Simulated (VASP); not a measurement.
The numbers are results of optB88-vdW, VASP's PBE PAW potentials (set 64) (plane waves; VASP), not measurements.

A VASP calculation is set up with these files.

File POSCAR:
```
Er
1.0
  1.7937640643  -3.1068900572   0.0000000000
  1.7937640643   3.1068900572   0.0000000000
  0.0000000000   0.0000000000   5.5148129216
Er
2
Direct
  0.3333330000   0.6666670000   0.2500000000
  0.6666670000   0.3333330000   0.7500000000
```

INCAR:
```
SYSTEM = Er
PREC = Accurate
ENCUT = 520
EDIFF = 1E-7
NELM = 100
ALGO = Normal
LREAL = .FALSE.
LASPH = .TRUE.
ISMEAR = 1
SIGMA = 0.1
GGA = BO
PARAM1 = 0.1833333333
PARAM2 = 0.22
LUSE_VDW = .TRUE.
AGGAC = 0.0
LMAXMIX = 6
LWAVE = .FALSE.
LCHARG = .FALSE.
ISIF = 4
IBRION = 2
NSW = 30
EDIFFG = -0.01
```

**KPOINTS**
```
Automatic mesh
0
Gamma
12 12 7
0 0 0
```

POTCAR, in this order: Er_3 (PBE.64 set). Program: vasp_std.

Output of the run:

**OSZICAR**
```
       N       E                     dE             d eps       ncg     rms          rms(c)
DAV:   1     0.600123212195E+02    0.60012E+02   -0.86887E+03  3233   0.136E+03
DAV:   2    -0.689797056576E+00   -0.60702E+02   -0.59269E+02  3304   0.582E+02
DAV:   3    -0.346064940551E+01   -0.27709E+01   -0.26359E+01  3580   0.648E+01
DAV:   4    -0.357870256445E+01   -0.11805E+00   -0.11150E+00  3570   0.108E+01
DAV:   5    -0.358357586670E+01   -0.48733E-02   -0.47984E-02  3503   0.221E+00    0.242E+01
DAV:   6    -0.360110210391E+01   -0.17526E-01   -0.24706E-02  3361   0.290E+00    0.144E+01
DAV:   7    -0.362075953450E+01   -0.19657E-01   -0.47283E-02  3291   0.414E+00    0.344E-01
DAV:   8    -0.362126667949E+01   -0.50714E-03   -0.30094E-03  3294   0.865E-01    0.774E-02
DAV:   9    -0.362136348251E+01   -0.96803E-04   -0.20908E-04  3290   0.145E-01    0.323E-02
DAV:  10    -0.362137346584E+01   -0.99833E-05   -0.45556E-05  3360   0.783E-02    0.549E-02
DAV:  11    -0.362137492616E+01   -0.14603E-05   -0.53338E-06  3092   0.229E-02    0.243E-03
DAV:  12    -0.362137528466E+01   -0.35850E-06   -0.58940E-07  3010   0.853E-03    0.310E-03
DAV:  13    -0.362137524409E+01    0.40571E-07   -0.30340E-08  1818   0.452E-03
   1 F= -.36213752E+01 E0= -.36203090E+01  d E =-.362138E+01
       N       E                     dE             d eps       ncg     rms          rms(c)
DAV:   1    -0.362325600349E+01   -0.18807E-02   -0.67010E-02  3056   0.322E+00    0.179E-01
DAV:   2    -0.362242660820E+01    0.82940E-03   -0.16895E-03  3290   0.613E-01    0.106E-01
DAV:   3    -0.362201322447E+01    0.41338E-03   -0.45823E-04  3798   0.246E-01    0.578E-02
DAV:   4    -0.362201222880E+01    0.99566E-06   -0.64814E-05  3312   0.678E-02    0.238E-02
DAV:   5    -0.362201209069E+01    0.13811E-06   -0.21932E-06  3607   0.207E-02    0.325E-03
DAV:   6    -0.362201204329E+01    0.47401E-07   -0.12712E-07  1956   0.505E-03
   2 F= -.36220120E+01 E0= -.36210003E+01  d E =-.636799E-03
       N       E                     dE             d eps       ncg     rms          rms(c)
DAV:   1    -0.362321680112E+01   -0.12047E-02   -0.54608E-02  3021   0.291E+00    0.161E-01
DAV:   2    -0.362253827724E+01    0.67852E-03   -0.13909E-03  3300   0.556E-01    0.962E-02
DAV:   3    -0.362219973744E+01    0.33854E-03   -0.37570E-04  3803   0.222E-01    0.536E-02
DAV:   4    -0.362219881328E+01    0.92415E-06   -0.52357E-05  3304   0.606E-02    0.218E-02
DAV:   5    -0.362219864878E+01    0.16450E-06   -0.19201E-06  3678   0.191E-02    0.260E-03
DAV:   6    -0.362219861066E+01    0.38125E-07   -0.10224E-07  1873   0.423E-03
   3 F= -.36221986E+01 E0= -.36212704E+01  d E =-.823367E-03
```

OUTCAR:
```
------------------------ aborting loop because EDIFF is reached ----------------------------------------
  FORCE on cell =-STRESS in cart. coord.  units (eV):
  Direction    XX          YY          ZZ          XY          YZ          ZX
  --------------------------------------------------------------------------------------
  Total       -0.4507256     -0.4507255     -0.4497065      0.0000000      0.0000000      0.0000000
  in kB      -11.7481857    -11.7481826    -11.7216242      0.0000000      0.0000000      0.0000000
  external PRESSURE =     -11.7393308 kB  Pullay stress =       0.0000000 kB
  volume of cell :       61.47
      direct lattice vectors                 reciprocal lattice vectors
     1.787418115 -3.095898573 -0.000000000     0.279733094 -0.161503999  0.000000000
     1.787418115  3.095898573 -0.000000000     0.279733094  0.161503999  0.000000000
    -0.000000000  0.000000000  5.554041365     0.000000000 -0.000000000  0.180049073
 POSITION                                       TOTAL-FORCE (eV/Angst)
 -----------------------------------------------------------------------------------
      1.78742      1.03197      1.38851         0.000000      0.000000      0.000000
      1.78742     -1.03197      4.16553        -0.000000     -0.000000      0.000000
 -----------------------------------------------------------------------------------
    total drift:                               -0.000002      0.000088     -0.000012
  FREE ENERGIE OF THE ION-ELECTRON SYSTEM (eV)
  ---------------------------------------------------
  free  energy   TOTEN  =        -3.6221986107 eV

  energy  without entropy=       -3.6194139882  energy(sigma->0) =       -3.62127040

 reached required accuracy - stopping structural energy minimisation
```
(Selected blocks of OUTCAR.)

**CONTCAR**
```
Er
   1.00000000000000
     1.7874181150123503   -3.0958985730488462   -0.0000000000000000
     1.7874181150123503    3.0958985730488462   -0.0000000000000000
    -0.0000000000000000    0.0000000000000000    5.5540413646338251
  Er
     2
Direct
     0.3333330000000032    0.6666669999999968    0.2500000000000000
     0.6666669999999968    0.3333330000000032    0.7500000000000000
```

**OUTCAR**
```
 val. band max:        2.8791419623   @ k =   0.4167   0.0833   0.4286

 cond. band min:       2.8860340549   @ k =   0.3333   0.1667   0.4286


 Fermi energy:         2.8855333238

 k-point     1 :       0.0000    0.0000    0.0000
  band No.  band energies     occupation
      1     -22.1664      2.00000
      2     -21.6705      2.00000
      3     -21.6705      2.00000
      4     -21.5696      2.00000
      5     -21.5696      2.00000
      6     -21.5204      2.00000
      7      -2.5639      2.00000
      8       0.6494      2.00000
      9       4.0392     -0.00000
     10       4.7716     -0.00000
     11       4.7716     -0.00000
     12       5.2323      0.00000
     13       5.4917      0.00000

 k-point     2 :       0.0833    0.0000    0.0000
  band No.  band energies     occupation
      1     -22.1534      2.00000
      2     -21.6960      2.00000
      3     -21.6795      2.00000
      4     -21.5968      2.00000
      5     -21.5728      2.00000
      6     -21.5269      2.00000
      7      -2.3997      2.00000
      8       0.8102      2.00000
      9       3.8565     -0.00000
     10       4.3838     -0.00000
     11       4.9265      0.00000
     12       5.2903      0.00000
     13       5.5598      0.00000

 k-point     3 :       0.1667    0.0000    0.0000
  band No.  band energies     occupation
      1     -22.1160      2.00000
      2     -21.7657      2.00000
      3     -21.7031      2.00000
      4     -21.6692      2.00000
      5     -21.5822      2.00000
      6     -21.5466      2.00000
      7      -1.9280      2.00000
      8       1.2441      2.00000
      9       3.4025     -0.00000
     10       3.7779     -0.00000
     11       4.8522     -0.00000
     12       5.3380      0.00000
     13       5.4069      0.00000

 k-point     4 :       0.2500    0.0000    0.0000
  band No.  band energies     occupation
      1     -22.0594      2.00000
      2     -21.8616      2.00000
      3     -21.7642      2.00000
...
```

The 4f electrons are frozen in the core of the lanthanide potential, so 4f levels and their magnetism are missing. Er is a metal: the printed band edges don't mark a gap.

The solid is elemental Er in the hcp structure. This cell is one point of a volume scan, at 1.03 of the reference volume. Symmetry was kept, so distortions that lower it aren't found.
